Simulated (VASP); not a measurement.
Calculation: LDA (Ceperley-Alder, Perdew-Zunger), VASP's LDA PAW potentials (set 64) (plane waves; VASP 6.6.1).

Input for VASP

**KPOINTS**
```
kpoints
0
gamma
  8 8 8
0.5 0.5 0.5
```

### POSCAR
```
ZrSi2
1
    1.8417400000    -7.4355700000     0.0000000000
    1.8417400000     7.4355700000     0.0000000000
    0.0000000000     0.0000000000     3.6732500000
Zr Si
2 4
Direct
  0.8802470000   0.0961700000   0.7408400000
  0.1095070000   0.8925050000   0.2742770000
  0.4340230000   0.5347880000   0.2546650000
  0.5626370000   0.4577100000   0.7407530000
  0.2625540000   0.7611870000   0.7354740000
  0.7510330000   0.2576400000   0.2539910000
```

**INCAR**
```
SYSTEM = ZrSi2
PREC = Accurate
ENCUT = 210
EDIFF = 1E-03
NELM = 100
ALGO = Normal
LREAL = .FALSE.
LASPH = .TRUE.
ISMEAR = 0
SIGMA = 0.05
LMAXMIX = 4
LWAVE = .FALSE.
LCHARG = .FALSE.
ISIF = 3
IBRION = 2
NSW = 50
EDIFFG = -0.01
```

POTCAR, in this order: Zr_sv Si (LDA.64 set). Program: vasp_std.

The resulting files:

File OSZICAR:
```
...
       N       E                     dE             d eps       ncg     rms          rms(c)
DAV:   1    -0.469792096545E+02   -0.28758E-03   -0.94398E-03 12288   0.716E-01    0.510E-02
DAV:   2    -0.469791609138E+02    0.48741E-04   -0.29644E-04  6144   0.117E-01
  30 F= -.46979161E+02 E0= -.46978490E+02  d E =-.241639E-03
       N       E                     dE             d eps       ncg     rms          rms(c)
DAV:   1    -0.469797358041E+02   -0.52615E-03   -0.81114E-02 12544   0.211E+00    0.145E-01
DAV:   2    -0.469794007236E+02    0.33508E-03   -0.30007E-03 12832   0.342E-01
  31 F= -.46979401E+02 E0= -.46978758E+02  d E =-.481449E-03
       N       E                     dE             d eps       ncg     rms          rms(c)
DAV:   1    -0.469788086692E+02    0.92713E-03   -0.31881E-01 12312   0.420E+00    0.291E-01
DAV:   2    -0.469774546575E+02    0.13540E-02   -0.11856E-02 16352   0.676E-01    0.145E-01
DAV:   3    -0.469767275158E+02    0.72714E-03   -0.22548E-03 10928   0.298E-01
  32 F= -.46976728E+02 E0= -.46976156E+02  d E =0.219176E-02
       N       E                     dE             d eps       ncg     rms          rms(c)
DAV:   1    -0.469804979492E+02   -0.30433E-02   -0.23489E-01 12312   0.358E+00    0.238E-01
DAV:   2    -0.469795701255E+02    0.92782E-03   -0.84745E-03 16120   0.575E-01
  33 F= -.46979570E+02 E0= -.46978952E+02  d E =-.650851E-03
       N       E                     dE             d eps       ncg     rms          rms(c)
DAV:   1    -0.469792549699E+02    0.12430E-02   -0.42912E-03 11712   0.511E-01    0.505E-02
DAV:   2    -0.469792187506E+02    0.36219E-04   -0.30192E-04  6416   0.105E-01
  34 F= -.46979219E+02 E0= -.46978585E+02  d E =-.299476E-03
       N       E                     dE             d eps       ncg     rms          rms(c)
DAV:   1    -0.469792177959E+02    0.37174E-04   -0.12061E-04  6168   0.765E-02    0.952E-03
DAV:   2    -0.469792199031E+02   -0.21072E-05   -0.33746E-05  6152   0.289E-02
  35 F= -.46979220E+02 E0= -.46978583E+02  d E =-.300629E-03
       N       E                     dE             d eps       ncg     rms          rms(c)
DAV:   1    -0.469795944917E+02   -0.37670E-03   -0.12899E-02 13840   0.840E-01    0.679E-02
DAV:   2    -0.469794931731E+02    0.10132E-03   -0.41929E-04  7280   0.134E-01
  36 F= -.46979493E+02 E0= -.46978852E+02  d E =-.273270E-03
       N       E                     dE             d eps       ncg     rms          rms(c)
DAV:   1    -0.469804045670E+02   -0.81008E-03   -0.11178E-01 12632   0.248E+00    0.203E-01
DAV:   2    -0.469795699996E+02    0.83457E-03   -0.44000E-03 13776   0.399E-01
  37 F= -.46979570E+02 E0= -.46978917E+02  d E =-.350096E-03
       N       E                     dE             d eps       ncg     rms          rms(c)
DAV:   1    -0.469792542957E+02    0.11503E-02   -0.43792E-01 12488   0.493E+00    0.406E-01
DAV:   2    -0.469758366663E+02    0.34176E-02   -0.17079E-02 16280   0.785E-01    0.208E-01
DAV:   3    -0.469743511099E+02    0.14856E-02   -0.51290E-03 15072   0.437E-01    0.374E-02
DAV:   4    -0.469743492293E+02    0.18807E-05   -0.28520E-04  7944   0.992E-02
  38 F= -.46974349E+02 E0= -.46973695E+02  d E =0.487067E-02
       N       E                     dE             d eps       ncg     rms          rms(c)
DAV:   1    -0.469825121776E+02   -0.81611E-02   -0.34465E-01 12328   0.434E+00    0.349E-01
DAV:   2    -0.469799928629E+02    0.25193E-02   -0.12997E-02 16040   0.694E-01    0.179E-01
DAV:   3    -0.469788621825E+02    0.11307E-02   -0.37543E-03 12000   0.378E-01    0.308E-02
DAV:   4    -0.469788672459E+02   -0.50634E-05   -0.27583E-04  6608   0.106E-01
  39 F= -.46978867E+02 E0= -.46978209E+02  d E =0.352657E-03
       N       E                     dE             d eps       ncg     rms          rms(c)
DAV:   1    -0.469791608928E+02   -0.29871E-03   -0.44553E-03 10352   0.500E-01    0.408E-02
DAV:   2    -0.469791319286E+02    0.28964E-04   -0.17932E-04  6176   0.870E-02
  40 F= -.46979132E+02 E0= -.46978475E+02  d E =0.879745E-04
       N       E                     dE             d eps       ncg     rms          rms(c)
DAV:   1    -0.469791812364E+02   -0.20344E-04   -0.28809E-04  6144   0.132E-01    0.123E-02
DAV:   2    -0.469791815198E+02   -0.28341E-06   -0.43676E-05  6144   0.373E-02
  41 F= -.46979182E+02 E0= -.46978525E+02  d E =0.383833E-04
       N       E                     dE             d eps       ncg     rms          rms(c)
DAV:   1    -0.469798219107E+02   -0.64067E-03   -0.21545E-02 14360   0.106E+00    0.101E-01
DAV:   2    -0.469796035124E+02    0.21840E-03   -0.78805E-04  9616   0.174E-01
  42 F= -.46979604E+02 E0= -.46978952E+02  d E =-.421993E-03
       N       E                     dE             d eps       ncg     rms          rms(c)
DAV:   1    -0.469811454658E+02   -0.13236E-02   -0.18420E-01 12768   0.312E+00    0.298E-01
DAV:   2    -0.469793261182E+02    0.18193E-02   -0.76438E-03 16264   0.512E-01    0.148E-01
DAV:   3    -0.469785678757E+02    0.75824E-03   -0.22802E-03 10376   0.305E-01
  43 F= -.46978568E+02 E0= -.46977941E+02  d E =0.613644E-03
       N       E                     dE             d eps       ncg     rms          rms(c)
DAV:   1    -0.469803477083E+02   -0.10216E-02   -0.67476E-02 12584   0.187E+00    0.175E-01
DAV:   2    -0.469797389782E+02    0.60873E-03   -0.27098E-03 12064   0.313E-01
  44 F= -.46979739E+02 E0= -.46979100E+02  d E =-.557458E-03
       N       E                     dE             d eps       ncg     rms          rms(c)
DAV:   1    -0.469797435010E+02    0.60421E-03   -0.90563E-03 13824   0.709E-01    0.770E-02
DAV:   2    -0.469796120897E+02    0.13141E-03   -0.41822E-04  7112   0.127E-01
  45 F= -.46979612E+02 E0= -.46978966E+02  d E =-.430570E-03
       N       E                     dE             d eps       ncg     rms          rms(c)
DAV:   1    -0.469795639947E+02    0.17951E-03   -0.28707E-04  6168   0.129E-01    0.163E-02
DAV:   2    -0.469795636916E+02    0.30308E-06   -0.67061E-05  6144   0.413E-02
  46 F= -.46979564E+02 E0= -.46978915E+02  d E =-.382172E-03
       N       E                     dE             d eps       ncg     rms          rms(c)
DAV:   1    -0.469795650849E+02   -0.10903E-05   -0.42951E-05  6144   0.431E-02    0.355E-03
DAV:   2    -0.469795657603E+02   -0.67531E-06   -0.77453E-06  6144   0.159E-02
  47 F= -.46979566E+02 E0= -.46978917E+02  d E =-.384240E-03
       N       E                     dE             d eps       ncg     rms          rms(c)
DAV:   1    -0.469795701278E+02   -0.50428E-05   -0.81669E-05  6144   0.662E-02    0.622E-03
DAV:   2    -0.469795697091E+02    0.41873E-06   -0.67264E-06  6144   0.183E-02
  48 F= -.46979570E+02 E0= -.46978922E+02  d E =-.388189E-03
       N       E                     dE             d eps       ncg     rms          rms(c)
DAV:   1    -0.469795707899E+02   -0.66216E-06   -0.19101E-05  6144   0.321E-02    0.357E-03
DAV:   2    -0.469795706244E+02    0.16551E-06   -0.20781E-06  6144   0.965E-03
  49 F= -.46979571E+02 E0= -.46978923E+02  d E =-.389105E-03
       N       E                     dE             d eps       ncg     rms          rms(c)
DAV:   1    -0.469795800289E+02   -0.92389E-05   -0.27465E-04  6144   0.137E-01    0.243E-02
DAV:   2    -0.469795788189E+02    0.12100E-05   -0.29975E-05  6144   0.430E-02
  50 F= -.46979579E+02 E0= -.46978932E+02  d E =-.819444E-05
```

OUTCAR:
```
------------------------ aborting loop because EDIFF is reached ----------------------------------------
  FORCE on cell =-STRESS in cart. coord.  units (eV):
  Direction    XX          YY          ZZ          XY          YZ          ZX
  --------------------------------------------------------------------------------------
  Total        0.0065660      0.0168108      0.0076694      0.0029489      0.0133188      0.0003927
  in kB        0.1110241      0.2842517      0.1296810      0.0498618      0.2252055      0.0066405
  external PRESSURE =       0.1749856 kB  Pullay stress =       0.0000000 kB
  volume of cell :       94.75
      direct lattice vectors                 reciprocal lattice vectors
     1.815806509 -7.217178865  0.000588810     0.275406881 -0.069267286 -0.000004019
     1.815178024  7.217151785 -0.000617766     0.275407914  0.069291269  0.000002155
     0.000012241 -0.000161129  3.615808367     0.000002206  0.000023118  0.276563330
 POSITION                                       TOTAL-FORCE (eV/Angst)
 -----------------------------------------------------------------------------------
      1.81478     -5.70411      2.71254         0.002508      0.002876     -0.005958
      1.81543      5.70395      0.90365        -0.002071     -0.002861      0.006591
      1.81370      0.77927      0.90421         0.010322      0.001038     -0.001071
      1.81588     -0.77964      2.71224        -0.002617      0.000006     -0.002901
      1.81614      3.60692      2.71097        -0.002492     -0.000012      0.001493
      1.81706     -3.60696      0.90373        -0.005650     -0.001048      0.001846
 -----------------------------------------------------------------------------------
    total drift:                               -0.004128     -0.000208      0.005071
  FREE ENERGIE OF THE ION-ELECTRON SYSTEM (eV)
  ---------------------------------------------------
  free  energy   TOTEN  =       -46.9795788189 eV

  energy  without entropy=      -46.9782843051  energy(sigma->0) =      -46.97893156
```
(Selected blocks of OUTCAR.)

File CONTCAR:
```
ZrSi2
   1.00000000000000
     1.8158065086723743   -7.2171788654224800    0.0005888096424135
     1.8151780241750362    7.2171517846136819   -0.0006177661175389
     0.0000122409784264   -0.0001611294837165    3.6158083674629315
  Zr              Si
     2     4
Direct
     0.8949006169035224    0.1045665907303887    0.7500619042729850
     0.1048806452468828    0.8952189943866186    0.2500522913189777
     0.4455229543148666    0.5535044252787747    0.2500932595290438
     0.5540989203072113    0.4460923579401564    0.7500910274007649
     0.2503263654010924    0.7501140136427062    0.7498411425315489
     0.7502714978264298    0.2505036180213557    0.2498603749466724
```

**stdout**
```
...
 bond charge predicted
       N       E                     dE             d eps       ncg     rms          rms(c)
DAV:   1    -0.469795639947E+02    0.17951E-03   -0.28707E-04  6168   0.129E-01    0.163E-02
DAV:   2    -0.469795636916E+02    0.30308E-06   -0.67061E-05  6144   0.413E-02
  46 F= -.46979564E+02 E0= -.46978915E+02  d E =-.382172E-03
 curvature:  -0.07 expect dE=-0.218E-05 dE for cont linesearch -0.793E-06
 ZBRENT: interpolating
 opt :   0.5754  next Energy=   -46.979564 (dE=-0.383E-03)
 bond charge predicted
       N       E                     dE             d eps       ncg     rms          rms(c)
DAV:   1    -0.469795650849E+02   -0.10903E-05   -0.42951E-05  6144   0.431E-02    0.355E-03
DAV:   2    -0.469795657603E+02   -0.67531E-06   -0.77453E-06  6144   0.159E-02
  47 F= -.46979566E+02 E0= -.46978917E+02  d E =-.384240E-03
 curvature:  -0.06 expect dE=-0.206E-05 dE for cont linesearch -0.100E-05
 ZBRENT: bisectioning
 opt :   0.6010  next Energy=   -46.979570 (dE=-0.389E-03)
 bond charge predicted
       N       E                     dE             d eps       ncg     rms          rms(c)
DAV:   1    -0.469795701278E+02   -0.50428E-05   -0.81669E-05  6144   0.662E-02    0.622E-03
DAV:   2    -0.469795697091E+02    0.41873E-06   -0.67264E-06  6144   0.183E-02
  48 F= -.46979570E+02 E0= -.46978922E+02  d E =-.388189E-03
 curvature:  -0.26 expect dE=-0.828E-05 dE for cont linesearch -0.301E-05
 ZBRENT: bisectioning
 opt :   0.6139  next Energy=   -46.979571 (dE=-0.390E-03)
 bond charge predicted
       N       E                     dE             d eps       ncg     rms          rms(c)
DAV:   1    -0.469795707899E+02   -0.66216E-06   -0.19101E-05  6144   0.321E-02    0.357E-03
DAV:   2    -0.469795706244E+02    0.16551E-06   -0.20781E-06  6144   0.965E-03
  49 F= -.46979571E+02 E0= -.46978923E+02  d E =-.389105E-03
 curvature:  -0.13 expect dE=-0.330E-05 dE for cont linesearch -0.742E-06
 ZBRENT: accuracy reached
 trial: gam=-0.04791 g(F)=  0.168E-04 g(S)=  0.951E-05 ort = 0.855E-04 (trialstep = 0.461E+00)
 search vector abs. value=  0.210E-04
 bond charge predicted
       N       E                     dE             d eps       ncg     rms          rms(c)
DAV:   1    -0.469795800289E+02   -0.92389E-05   -0.27465E-04  6144   0.137E-01    0.243E-02
DAV:   2    -0.469795788189E+02    0.12100E-05   -0.29975E-05  6144   0.430E-02
  50 F= -.46979579E+02 E0= -.46978932E+02  d E =-.819444E-05
 trial-energy change:   -0.000008  1 .order   -0.000008   -0.000010   -0.000006
 step:   1.0037(harm=  1.0037)  dis= 0.00062  next Energy=   -46.979582 (dE=-0.112E-04)
```

Convergence was not reached.

The run did not end as a converged relaxation. At this cut-off the stress carries a Pulay error, which pulls relaxed volumes low.  Energy and stress use the plane-wave basis of the starting cell.

The structure comes from a computed database's ZrSi2 entry, a base-centred orthorhombic cell (space group 63). In the starting cell atoms are displaced from their ideal sites. This run relaxes it. The run is one of a series of settings (EDIFF = 1E-03, EDIFFG = -0.01, ENCUT = 210, GGA removed, IBRION = 2, ISIF = 3, NSW = 50, KPOINTS 8×8×8 Γ-centred mesh shifted by (0.5, 0.5, 0.5), POTCAR Zr_sv Si (LDA.64 set) against the base run), some of them coarse on purpose.
